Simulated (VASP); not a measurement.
# Ni5C2 in VASP: a series of runs

One slab, Ni5C2, is run at these levels: optB88-vdW, optB86b-vdW, rev-vdW-DF2; tasks: single point.

Everything below comes from runs of VASP 6.6.1. Logs are shortened: lines on timing, memory, paths and dates and some standing lists are left out, and cuts for length are marked.

## Step 1: The slab as given

The cell holds a slab with vacuum, 7 atoms: a = 2.492 Å, b = 2.492 Å, c = 24.536 Å, α = 90.00°, β = 90.00°, γ = 120.00°.

The cell was built by a generator and needn't be a form met in nature.

## Step 2: Single point, optB88-vdW, collinear spin, ferromagnetic start

File INCAR:

```
SYSTEM = Ni5C2
PREC     = Accurate       ! precision mode
ENCUT    = 520            ! plane-wave cutoff, eV
EDIFF    = 1E-6           ! SCF threshold, eV
ISMEAR   = -1             ! smearing method
SIGMA    = 0.05           ! smearing width, eV
LREAL    = .FALSE.        ! projectors in reciprocal space
LASPH    = .TRUE.         ! aspherical terms in the spheres
NELM     = 100            ! most SCF steps
ALGO     = Normal         ! electronic algorithm
ISIF     = 2              ! what is computed and relaxed
LWAVE    = .FALSE.        ! write WAVECAR
LCHARG   = .FALSE.        ! write CHGCAR
ISPIN    = 2              ! spin polarisation
MAGMOM   = 1 1 1 1 1 0 0  ! initial moments
LORBIT   = 11             ! projections on sites
LMAXMIX  = 4              ! l up to which the mixer works
GGA      = BO             ! functional
LUSE_VDW = .TRUE.       
AGGAC    = 0.0          
PARAM1   = 0.1833333333 
PARAM2   = 0.22
```

File KPOINTS:

```
Automatic mesh
0
G
  12 12 1
  0 0 0
```

File POSCAR:

```
Ni5C2
1.0
    2.4920000000      0.0000000000      0.0000000000
   -1.2460000000      2.1581353062      0.0000000000
    0.0000000000      0.0000000000     24.5360000000
Ni C
5 2
Direct
    0.0000000000      0.0000000000      0.2649168569
    0.3333333333      0.6666666667      0.3478154548
    0.6666666667      0.3333333333      0.4307140528
    0.0000000000      0.0000000000      0.5136126508
    0.3333333333      0.6666666667      0.5965112488
    0.3333333333      0.6666666667      0.7350831431
    0.6666666667      0.3333333333      0.7350831431
```

Potentials or basis: VASP PAW PBE potentials, release 64 (Ni, C).

Launch:

```
$ cat potpaw_PBE.64/Ni/POTCAR potpaw_PBE.64/C/POTCAR > POTCAR
$ mpirun -np 1 vasp_std > vasp.out
```

OUTCAR:

```text
SYSTEM = Ni5C2
   PREC = Accurate
   ENCUT = 520
   EDIFF = 1E-6
   ISMEAR = -1
   LREAL = .FALSE.
   LASPH = .TRUE.
   NELM = 100
   ISIF = 2
   ISPIN = 2
   LORBIT = 11
   GGA = BO

 ion  position               nearest neighbor table
   1  0.000  0.000  0.265-   2 2.49   2 2.49   2 2.49
   2  0.333  0.667  0.348-   1 2.49   1 2.49   1 2.49   3 2.49   3 2.49   3 2.49
   3  0.667  0.333  0.431-   2 2.49   4 2.49   2 2.49   4 2.49   4 2.49   2 2.49
   4  0.000  0.000  0.514-   3 2.49   5 2.49   5 2.49   3 2.49   3 2.49   5 2.49
   5  0.333  0.667  0.597-   4 2.49   4 2.49   4 2.49
   6  0.333  0.667  0.735-   7 1.44   7 1.44   7 1.44
   7  0.667  0.333  0.735-   6 1.44   6 1.44   6 1.44

  LATTYP: Found a hexagonal cell.
 ALAT       =     2.4920000000
 C/A-ratio  =     9.8459069021

  Lattice vectors:

 A1 = (   2.4920000000,   0.0000000000,   0.0000000000)
 A2 = (  -1.2460000000,   2.1581353062,   0.0000000000)
 A3 = (   0.0000000000,   0.0000000000,  24.5360000000)

Analysis of symmetry for initial positions (statically):
=====================================================================
 Subroutine PRICEL returns:
 Original cell was already a primitive cell.

 Routine SETGRP: Setting up the symmetry group for a
 hexagonal supercell.

 Subroutine GETGRP returns: Found  6 space group operations
 (whereof  6 operations were pure point group operations)
 out of a pool of 24 trial point group operations.

The static configuration has the point symmetry C_3v.

Analysis of symmetry for dynamics (positions and initial velocities):
=====================================================================
 Subroutine PRICEL returns:
 Original cell was already a primitive cell.

 Routine SETGRP: Setting up the symmetry group for a
 hexagonal supercell.

 Subroutine GETGRP returns: Found  6 space group operations
 (whereof  6 operations were pure point group operations)
 out of a pool of 24 trial point group operations.

The dynamic configuration has the point symmetry C_3v.

Analysis of structural, dynamic, and magnetic symmetry:
=====================================================================
 Subroutine PRICEL returns:
 Original cell was already a primitive cell.

 Routine SETGRP: Setting up the symmetry group for a
 hexagonal supercell.

 Subroutine GETGRP returns: Found  6 space group operations
 (whereof  6 operations were pure point group operations)
 out of a pool of 24 trial point group operations.

The overall configuration has the point symmetry C_3v.

 Subroutine INISYM returns: Found  6 space group operations
 (whereof  6 operations are pure point group operations),
 and found     1 'primitive' translations

----------------------------------------------------------------------------------------

                                     Primitive cell

  volume of cell :     131.9564

  direct lattice vectors                    reciprocal lattice vectors
     2.492000000  0.000000000  0.000000000     0.401284109  0.231681488  0.000000000
    -1.246000000  2.158135306  0.000000000     0.000000000  0.463362977  0.000000000
     0.000000000  0.000000000 24.536000000     0.000000000  0.000000000  0.040756440

  length of vectors
     2.492000000  2.492000000 24.536000000     0.463362977  0.463362977  0.040756440

  position of ions in fractional coordinates (direct lattice)
     0.000000000  0.000000000  0.264916857
     0.333333333  0.666666667  0.347815455
     0.666666667  0.333333333  0.430714053
     0.000000000  0.000000000  0.513612651
     0.333333333  0.666666667  0.596511249
     0.333333333  0.666666667  0.735083143
     0.666666667  0.333333333  0.735083143

  ion indices of the primitive-cell ions
   primitive index   ion index
                 1           1
                 2           2
                 3           3
                 4           4
                 5           5
                 6           6
                 7           7

----------------------------------------------------------------------------------------

 KPOINTS: Automatic mesh

Automatic generation of k-mesh.
 Grid dimensions read from file:
 generate k-points for:   12   12    1

 Generating k-lattice:

  Cartesian coordinates                     Fractional coordinates (reciprocal lattice)
     0.033440342  0.019306791  0.000000000     0.083333333  0.000000000  0.000000000
     0.000000000  0.038613581  0.000000000     0.000000000  0.083333333  0.000000000
     0.000000000  0.000000000  0.040756440     0.000000000  0.000000000  1.000000000

  Length of vectors
     0.038613581  0.038613581  0.040756440

  Shift w.r.t. Gamma in fractional coordinates (k-lattice)
     0.000000000  0.000000000  0.000000000

 Subroutine IBZKPT returns following result:
 ===========================================

 Found     19 irreducible k-points:

 Following reciprocal coordinates:
            Coordinates               Weight
  0.000000  0.000000  0.000000      1.000000
  0.083333  0.000000  0.000000      6.000000
  0.166667  0.000000  0.000000      6.000000
  0.250000  0.000000  0.000000      6.000000
  0.333333  0.000000  0.000000      6.000000
  0.416667  0.000000  0.000000      6.000000
[... 11 lines left out ...]
  0.333333  0.250000  0.000000     12.000000
  0.333333  0.333333  0.000000      2.000000
   k-points           NKPTS =     19   k-points in BZ     NKDIM =     19   number of bands    NBANDS=     37
   number of dos      NEDOS =    301   number of ions     NIONS =      7
   total plane-waves  NPLWV =  76800
   dimension x,y,z NGX =    20 NGY =   20 NGZ =  192
   dimension x,y,z NGXF=    40 NGYF=   40 NGZF=  384
   ions per type =               5   2
   NGX,Y,Z   is equivalent  to a cutoff of  13.34, 13.34, 13.01 a.u.
   NGXF,Y,Z  is equivalent  to a cutoff of  26.68, 26.68, 26.02 a.u.
 SYSTEM =  Ni5C2
   PREC   = accura    normal or accurate (medium, high low for compatibility)
   ISTART =      0    job   : 0-new  1-cont  2-samecut
   ICHARG =      2    charge: 1-file 2-atom 10-const
   ISPIN  =      2    spin polarized calculation?
   LNONCOLLINEAR =      F non collinear calculations
   LSORBIT =      F    spin-orbit coupling
   LASPH  =      T    aspherical Exc in radial PAW
   ENCUT  =  520.0 eV  38.22 Ry    6.18 a.u.   4.63  4.63 45.62*2*pi/ulx,y,z
   NELM   =    100;   NELMIN=  2; NELMDL= -5     # of ELM steps
   EDIFF  = 0.1E-05   stopping-criterion for ELM
   LREAL  =      F    real-space projection
   EDIFFG = 0.1E-04   stopping-criterion for IOM
   NSW    =      0    number of steps for IOM
   IBRION =     -1    ionic relax: 0-MD 1-quasi-New 2-CG
   NFREE  =      0    steps in history (QN), initial steepest desc. (CG)
   ISIF   =      2    stress and relaxation
   ISYM   =      2    0-nonsym 1-usesym 2-fastsym
   POTIM  = 0.5000    time-step for ionic-motion
   TEBEG  =    0.0;   TEEND  =   0.0 temperature during run
   PSTRESS=    0.0 pullay stress
   NELECT =      58.0000    total number of electrons
   NUPDOWN=      -1.0000    fix difference up-down
   EMIN   =  10.00;   EMAX   =-10.00  energy-range for DOS
   EFERMI =   0.00;   METHOD = LEGACY
   ISMEAR =    -1;   SIGMA  =   0.05  broadening in eV -4-tet -1-fermi 0-gaus
   EFERMI_NEDOS =   21; number of points for ismear=-14 and -15
   IALGO  =     38    algorithm
   IMIX   =      4    mixing-type and parameters
     AMIX     =   0.40;   BMIX     =  1.00
     AMIX_MAG =   1.60;   BMIX_MAG =  1.00
  volume/ion in A,a.u.               =      18.85       127.21
  Fermi-wavevector in a.u.,A,eV,Ry     =   1.244727  2.352192 21.080112  1.549345
  Thomas-Fermi vector in A             =   2.378981
   LORBIT       =     11    0 simple, 1 ext, 2 COOP (PROOUT), +10 PAW based schemes
   GGA     = BO    functional components
   LHFCALC =     F    Hartree Fock is set to
   AEXX    =    0.0000 exact exchange contribution
   IVDW_NL    =     1    kernel type
   BPARAM     = 6.3000
   IVDW    =     0    specifies the selected vdW correction
   LEPSILON=     F    determine dielectric tensor
   LRPA    =     F    only Hartree local field effects (RPA)
 spin polarized calculation
  energy-cutoff  :      520.00
  volume of cell :      131.96
 maximum number of plane-waves:      3607
 NGX is ok and might be reduce to    20
   NGX =  9   NGY =  9   NGZ = 91

 number of electron      58.0000002 magnetization       3.2146420

 Free energy of the ion-electron system (eV)
  ---------------------------------------------------
  ext. energy  EPLUGINS =         0.00000000
  ---------------------------------------------------
  free energy    TOTEN  =       -27.94804840 eV

  energy without entropy =      -27.86898711  energy(sigma->0) =      -27.90851776

 E-fermi :   2.1764     XC(G=0):  -7.8184

 val. band max:        2.1758267352   @ k =   0.4167   0.1667   0.0000
 cond. band min:       2.1790946803   @ k =   0.3333   0.2500   0.0000
 fundamental gap:      0.0032679451
 Fermi energy:         2.1764373429

 spin component 1

 k-point     1 :       0.0000    0.0000    0.0000
  band No.  band energies     occupation
      1     -17.0053      1.00000
      2      -6.3658      1.00000
      3      -5.5100      1.00000
      4      -5.2196      1.00000
      5      -4.0713      1.00000
      6      -2.9206      1.00000
[... 29 lines left out ...]
     36       5.7470      0.00000
     37       6.5511      0.00000
[... 688 lines left out ...]
      6      -1.3202      1.00000
[... 29 lines left out ...]
     36       8.1033      0.00000
     37       9.1778      0.00000
 Fermi energy:         2.1764373429

 spin component 2

 k-point     1 :       0.0000    0.0000    0.0000
  band No.  band energies     occupation
      1     -17.0049      1.00000
      2      -6.3767      1.00000
      3      -5.5161      1.00000
      4      -5.2216      1.00000
      5      -4.0444      1.00000
      6      -2.7529      1.00000
[... 29 lines left out ...]
     36       5.8154      0.00000
     37       6.7544      0.00000
[... 718 lines left out ...]
     36       8.3275      0.00000
     37       9.4313      0.00000

------------------------ aborting loop because EDIFF is reached ----------------------------------------

  FORCE on cell =-STRESS in cart. coord.  units (eV):
  Direction    XX          YY          ZZ          XY          YZ          ZX
  --------------------------------------------------------------------------------------
  -------------------------------------------------------------------------------------
  Total       -3.7866983     -3.7866983     -1.3501447      0.0000000      0.0000000      0.0000000
  in kB      -45.9770203    -45.9770203    -16.3930745      0.0000000      0.0000000      0.0000000
  external PRESSURE =     -36.1157050 kB  Pullay stress =       0.0000000 kB

 VOLUME and BASIS-vectors are now :
 -----------------------------------------------------------------------------
  energy-cutoff  :      520.00
  volume of cell :      131.96
      direct lattice vectors                 reciprocal lattice vectors
     2.492000000  0.000000000  0.000000000     0.401284109  0.231681488  0.000000000
    -1.246000000  2.158135306  0.000000000     0.000000000  0.463362977  0.000000000
     0.000000000  0.000000000 24.536000000     0.000000000  0.000000000  0.040756440

 POSITION                                       TOTAL-FORCE (eV/Angst)
 -----------------------------------------------------------------------------------
      0.00000      0.00000      6.50000         0.000000     -0.000000      0.197119
     -0.00000      1.43876      8.53400        -0.000000     -0.000000     -0.106898
      1.24600      0.71938     10.56800         0.000000     -0.000000     -0.000317
      0.00000      0.00000     12.60200        -0.000000      0.000000      0.099590
     -0.00000      1.43876     14.63600        -0.000000      0.000000     -0.159841
     -0.00000      1.43876     18.03600        -0.000000      0.000000     -0.030220
      1.24600      0.71938     18.03600        -0.000000      0.000000      0.000567
 -----------------------------------------------------------------------------------
    total drift:                                0.000001     -0.000001     -0.001722

  FREE ENERGIE OF THE ION-ELECTRON SYSTEM (eV)
  ---------------------------------------------------
  free  energy   TOTEN  =       -27.9480484023 eV

  energy  without entropy=      -27.8689871126  energy(sigma->0) =      -27.90851776

Total vdW correction in eV:     10.7247274

 total charge

# of ion       s       p       d       tot
------------------------------------------
    1        0.488   0.368   8.335   9.191
    2        0.492   0.481   8.347   9.320
    3        0.499   0.484   8.344   9.327
    4        0.492   0.481   8.347   9.320
    5        0.489   0.370   8.339   9.198
    6        0.852   1.760   0.000   2.612
    7        0.852   1.759   0.000   2.611
--------------------------------------------------
tot          4.164   5.703  41.710  51.577

 magnetization (x)

# of ion       s       p       d       tot
------------------------------------------
    1       -0.004  -0.020   0.676   0.653
    2       -0.007  -0.023   0.701   0.671
    3       -0.005  -0.022   0.675   0.648
    4       -0.007  -0.022   0.700   0.670
    5       -0.003  -0.020   0.666   0.643
    6       -0.000  -0.003   0.000  -0.003
    7        0.000   0.003   0.000   0.003
--------------------------------------------------
tot         -0.027  -0.106   3.419   3.286
```

Run time: 28 min. Hardware: 1 thread of Intel Xeon Platinum 8259CL at 2.50GHz (Skylake/Cascade Lake), shared host; peak memory 0.79 GiB.

Results:

| Quantity | Value |
| --- | --- |
| Free energy | -27.9480 eV |
| Largest force | 0.197 eV/Å |
| Band gap on the k mesh | none (metal or under the smearing width) |
| Net moment | 3.21 μB per cell |
| Site moments | Ni +0.65, +0.67, +0.64; C -0.00, +0.00 μB |
| Valence electrons inside the program's atomic spheres | Ni 9.19, 9.32, 9.33, 9.20; C 2.61 |

Forces on the atoms (eV/Å):
```
Ni   0.000  0.000  0.197
Ni   0.000  0.000 -0.107
Ni   0.000  0.000  0.000
Ni   0.000  0.000  0.100
Ni   0.000  0.000 -0.160
C    0.000  0.000 -0.030
C    0.000  0.000  0.001
```

Caveat: the PAW data sets were made with another functional, which shifts forces and pressure a little.

(Continued in part 2 of 2.)
